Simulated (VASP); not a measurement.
## VASP 6.6.1, r²SCAN single-point calculation, AgF (strained zincblende)

INCAR

```
ISIF = 2
ENCUT = 520
LASPH = .TRUE.
EDIFF = 1E-7
SIGMA = 0.02
PREC = Accurate
LWAVE = .FALSE.
LREAL = .FALSE.
METAGGA = R2SCAN
ISMEAR = -1
NELM = 120
IBRION = -1
NSW = 0
NBANDS = 16
LCHARG = .FALSE.
ALGO = Normal
```

KPOINTS

```
KPOINTS created by Atomic Simulation Environment
0
Gamma
8 8 8
0 0 0
```

KPOINTS_OPT

```
special points
7
Reciprocal
0.0000000000 0.0000000000 0.0000000000 1
-0.5000000000 -0.5000000000 0.0000000000 1
-0.3750000000 -0.3750000000 0.2500000000 1
-0.3750000000 0.0000000000 0.3750000000 1
0.0000000000 0.0000000000 0.5000000000 1
-0.5000000000 -0.2500000000 0.2500000000 1
-0.0139970000 -0.0139970000 -0.0139970000 1
```

POSCAR

```
Ag F
 1.0000000000000000
    -0.0534836296000000    2.6206978479999998    2.6206978479999998
     2.6206978479999998   -0.0534836296000000    2.6206978479999998
     2.6206978479999998    2.6206978479999998   -0.0534836296000000
 Ag  F
   1   1
Cartesian
 -0.0243272894109674 -0.0243272894109674 -0.0243272894109674
  1.3213053060109672  1.3213053060109672  1.3213053060109672
```

VASP ran with the recommended PBE PAW datasets (18 valence electrons in the cell).

Command

```
mpirun -np 1 vasp_std
```

OSZICAR

```
N       E                     dE             d eps       ncg     rms          rms(c)
DAV:   1     0.773239210289E+02    0.77324E+02   -0.94991E+03  2096   0.106E+03
DAV:   2    -0.300239461480E+02   -0.10735E+03   -0.99249E+02  2472   0.254E+02
DAV:   3    -0.328039315246E+02   -0.27800E+01   -0.27748E+01  2528   0.431E+01
DAV:   4    -0.328168958139E+02   -0.12964E-01   -0.12964E-01  2672   0.304E+00
DAV:   5    -0.328170498660E+02   -0.15405E-03   -0.15405E-03  2528   0.335E-01    0.573E+00
DAV:   6    -0.265182510947E+02    0.62988E+01   -0.35864E+00  2472   0.228E+01    0.660E+00
DAV:   7    -0.264502232199E+02    0.68028E-01   -0.42546E-01  2464   0.604E+00    0.344E+00
DAV:   8    -0.264438950280E+02    0.63282E-02   -0.46478E-02  2368   0.328E+00    0.116E+00
DAV:   9    -0.264440258122E+02   -0.13078E-03   -0.20651E-02  2408   0.141E+00    0.422E-01
DAV:  10    -0.264432223960E+02    0.80342E-03   -0.38054E-03  2248   0.696E-01    0.127E-01
DAV:  11    -0.264433975265E+02   -0.17513E-03   -0.17754E-03  2344   0.485E-01    0.122E-01
DAV:  12    -0.264432079979E+02    0.18953E-03   -0.50250E-04  2216   0.218E-01    0.199E-02
DAV:  13    -0.264432071900E+02    0.80785E-06   -0.10687E-05  2384   0.336E-02    0.114E-02
DAV:  14    -0.264432051099E+02    0.20802E-05   -0.48347E-06  2640   0.224E-02    0.205E-03
DAV:  15    -0.264432050102E+02    0.99669E-07   -0.34668E-07  2224   0.589E-03
   1 F= -.26443205E+02 E0= -.26443201E+02  d E =-.727112E-05
       N       E                     dE             ncg
DAV:   1     0.209769058976E+04   -0.31612E+04      224
DAV:   2     0.134951720134E+04   -0.74817E+03      272
DAV:   3     0.133151336274E+04   -0.18004E+02      272
DAV:   4     0.133142950847E+04   -0.83854E-01      288
DAV:   5     0.133142851582E+04   -0.99265E-03      272
DAV:   6     0.133142849577E+04   -0.20051E-04      296
DAV:   7     0.133142849525E+04   -0.51979E-06      280
DAV:   8     0.133142849524E+04   -0.10917E-07      216
```

From OUTCAR

```
k-points           NKPTS =     65   k-points in BZ     NKDIM =     65   number of bands    NBANDS=     16

   NELECT =      18.0000    total number of electrons

   dimension x,y,z NGX =    28 NGY =   28 NGZ =   28
   dimension x,y,z NGXF=    56 NGYF=   56 NGZF=   56

  energy-cutoff  :      520.00
  volume of cell :       37.10
      direct lattice vectors                 reciprocal lattice vectors
    -0.053483630  2.620697848  2.620697848    -0.185045542  0.188900657  0.188900657
     2.620697848 -0.053483630  2.620697848     0.188900657 -0.185045542  0.188900657
     2.620697848  2.620697848 -0.053483630     0.188900657  0.188900657 -0.185045542

 k-points in reciprocal lattice and weights: KPOINTS created by Atomic Simulation Env
   0.00000000  0.00000000  0.00000000       0.002
   0.12500000  0.00000000  0.00000000       0.012
   0.25000000  0.00000000  0.00000000       0.012
   0.37500000  0.00000000  0.00000000       0.012
   0.50000000  0.00000000  0.00000000       0.006
   0.12500000  0.12500000  0.00000000       0.012
   0.25000000  0.12500000  0.00000000       0.023
   0.37500000  0.12500000  0.00000000       0.023
   ...

 E-fermi :   1.3784

 k-point     1 :       0.0000    0.0000    0.0000
  band No.  band energies     occupation
      1     -22.2273      2.00000
      2      -3.5341      2.00000
      3      -3.5341      2.00000
      4      -3.3341      2.00000
      5      -0.2159      2.00000
      6      -0.2159      2.00000
      7       1.0759      2.00000
      8       1.2487      1.99696
      9       1.2487      1.99696
     10       1.4793      0.01279
     11      14.9053      0.00000
     12      14.9053      0.00000
     13      15.5563      0.00000
     14      18.7337      0.00000
     15      19.5530      0.00000
     16      19.5530      0.00000

 k-point     2 :       0.1250    0.0000    0.0000
  band No.  band energies     occupation
      1     -22.2189      2.00000
      2      -3.5669      2.00000
      3      -3.4935      2.00000
      4      -3.3148      2.00000
      5      -0.2315      2.00000
      6      -0.2229      2.00000
      7       0.9429      2.00000
      8       1.1071      2.00000
      9       1.1991      1.99974
     10       1.9813      0.00000
     11      13.3731      0.00000
     12      14.9683      0.00000
     13      15.4364      0.00000
     14      18.1226      0.00000
     15      19.3191      0.00000
     16      19.5846      0.00000

 k-point     3 :       0.2500    0.0000    0.0000
  band No.  band energies     occupation
      1     -22.1979      2.00000
      2      -3.5937      2.00000
      3      -3.3963      2.00000
      4      -3.2639      2.00000
      5      -0.2442      2.00000
      6      -0.2073      2.00000
      7       0.4836      2.00000
      8       1.0247      2.00000
      9       1.0549      2.00000
     10       3.1267      0.00000
     11      10.9162      0.00000
     12      15.0389      0.00000
     13      15.2078      0.00000
     14      17.2380      0.00000
     15      19.0453      0.00000
     16      19.4765      0.00000

 k-point     4 :       0.3750    0.0000    0.0000
  band No.  band energies     occupation
      1     -22.1771      2.00000
      2      -3.5391      2.00000
      3      -3.3012      2.00000
      4      -3.2186      2.00000
      5      -0.2066      2.00000
      6      -0.1342      2.00000
      7      -0.0036      2.00000
      8       0.8621      2.00000
      9       0.8952      2.00000
     10       4.6903      0.00000
     11       8.6588      0.00000
     12      14.8899      0.00000
     13      14.9867      0.00000
     14      16.6517      0.00000
     15      19.1066      0.00000
     16      19.7331      0.00000

 k-point     5 :       0.5000    0.0000    0.0000
  band No.  band energies     occupation
      1     -22.1684      2.00000
      2      -3.4882      2.00000
      3      -3.2629      2.00000
      4      -3.2033      2.00000
      5      -0.2313      2.00000
      6      -0.1670      2.00000
      7      -0.0681      2.00000
      8       0.7590      2.00000
      9       0.8166      2.00000
     10       6.1691      0.00000
     11       6.9828      0.00000
     12      14.7425      0.00000
     13      14.9332      0.00000
     14      16.4421      0.00000
     15      19.2169      0.00000
     16      19.9128      0.00000

 k-point     6 :       0.1250    0.1250    0.0000
  band No.  band energies     occupation
      1     -22.2158      2.00000
      2      -3.5823      2.00000
      3      -3.4754      2.00000
      4      -3.3145      2.00000
      5      -0.2848      2.00000
      6      -0.1845      2.00000
      7       0.9666      2.00000
      8       1.0921      2.00000
      9       1.1577      1.99997
     10       2.0942      0.00000
     11      13.9776      0.00000
     12      14.3830      0.00000
     13      14.8267      0.00000
     14      16.8330      0.00000
     15      20.6417      0.00000
     16      20.7090      0.00000

 k-point     7 :       0.2500    0.1250    0.0000
  band No.  band energies     occupation
      1     -22.1989      2.00000
      2      -3.6180      2.00000
      3      -3.4006      2.00000
      4      -3.2574      2.00000
      5      -0.3345      2.00000
      6      -0.1539      2.00000
      7       0.6727      2.00000
      8       0.9652      2.00000
      9       1.0578      2.00000
     10       2.9861      0.00000
     11      11.8755      0.00000
     12      14.3357      0.00000
     13      14.6266      0.00000
     14      16.2848      0.00000
     15      19.7954      0.00000
     16      21.1318      0.00000

 k-point     8 :       0.3750    0.1250    0.0000
  band No.  band energies     occupation
      1     -22.1781      2.00000
      2      -3.5633      2.00000
      3      -3.3212      2.00000
      4      -3.1979      2.00000
      5      -0.3077      2.00000
      6      -0.1020      2.00000
      7       0.1728      2.00000
      8       0.8199      2.00000
      9       0.8937      2.00000
     10       4.4204      0.00000
     11       9.5860      0.00000
     12      13.8988      0.00000
     13      14.3648      0.00000
     14      16.7285      0.00000
     15      19.3703      0.00000
     16      20.8282      0.00000

 k-point     9 :       0.5000    0.1250    0.0000
  band No.  band energies     occupation
      1     -22.1656      2.00000
      2      -3.4582      2.00000
      3      -3.2819      2.00000
      4      -3.1713      2.00000
      5      -0.2348      2.00000
      6      -0.1717      2.00000
      7      -0.0720      2.00000
      8       0.6827      2.00000
      9       0.7759      2.00000
     10       6.1132      0.00000
     11       7.5921      0.00000
     12      13.3540      0.00000
     13      14.4750      0.00000
     14      16.9210      0.00000
     15      19.5608      0.00000
     16      20.5081      0.00000

 k-point    10 :      -0.3750    0.1250   -0.0000
  band No.  band energies     occupation
      1     -22.1686      2.00000
      2      -3.4690      2.00000
      3      -3.2827      2.00000
      4      -3.1826      2.00000
      5      -0.2121      2.00000
      6      -0.1811      2.00000
      7      -0.0529      2.00000
      8       0.6220      2.00000
      9       0.8726      2.00000
     10       5.5462      0.00000
     11       8.2614      0.00000
     12      13.0028      0.00000
     13      14.8961      0.00000
     14      17.2423      0.00000
     15      19.5504      0.00000
     16      20.1214      0.00000

 k-point    11 :      -0.2500    0.1250   -0.0000
  band No.  band energies     occupation
      1     -22.1854      2.00000
      2      -3.5658      2.00000
      3      -3.3391      2.00000
      4      -3.2191      2.00000
      5      -0.2708      2.00000
      6      -0.1709      2.00000
      7       0.3069      2.00000
      8       0.7384      2.00000
      9       1.0264      2.00000
     10       3.9263      0.00000
     11      10.3927      0.00000
     12      12.9395      0.00000
     13      15.5654      0.00000
     14      17.7291      0.00000
     15      18.7161      0.00000
     16      20.3645      0.00000

 k-point    12 :      -0.1250    0.1250    0.0000
  band No.  band energies     occupation
      1     -22.2061      2.00000
      2      -3.6001      2.00000
      3      -3.4288      2.00000
      4      -3.2702      2.00000
      5      -0.2728      2.00000
      6      -0.2030      2.00000
      7       0.7821      2.00000
      8       0.9065      2.00000
      9       1.1292      1.99999
     10       2.6583      0.00000
     11      12.4261      0.00000
     12      13.5335      0.00000
     13      15.8393      0.00000
     14      18.0685      0.00000
     15      18.4764      0.00000
     16      20.3220      0.00000

 ...

  Total        0.3477937      0.3477937      0.3477937     -0.0891457     -0.0891457     -0.0891457
  in kB       15.0195852     15.0195852     15.0195852     -3.8497879     -3.8497879     -3.8497879
  external PRESSURE =      15.0195852 kB  Pullay stress =       0.0000000 kB

 POSITION                                       TOTAL-FORCE (eV/Angst)
 -----------------------------------------------------------------------------------
      5.16358      5.16358      5.16358        -0.001956     -0.001956     -0.001956
      1.32131      1.32131      1.32131         0.001956      0.001956      0.001956
 -----------------------------------------------------------------------------------
    total drift:                               -0.000961     -0.000961     -0.000961

  FREE ENERGIE OF THE ION-ELECTRON SYSTEM (eV)
  ---------------------------------------------------
  free  energy   TOTEN  =       -26.4432050102 eV

  energy  without entropy=      -26.4431977391  energy(sigma->0) =      -26.44320137
```

| Property | Result |
| --- | --- |
| gap between bands v and c | 0.23 eV |
| least direct gap | 0.23 eV |
| pressure | 1.5 GPa |

Band v is the last that the valence electrons fill when counted band by band, and c is the next.

The run took about 2 min on one core of a shared host (Intel Xeon Platinum 8488C) and held 0.21 GiB at most.
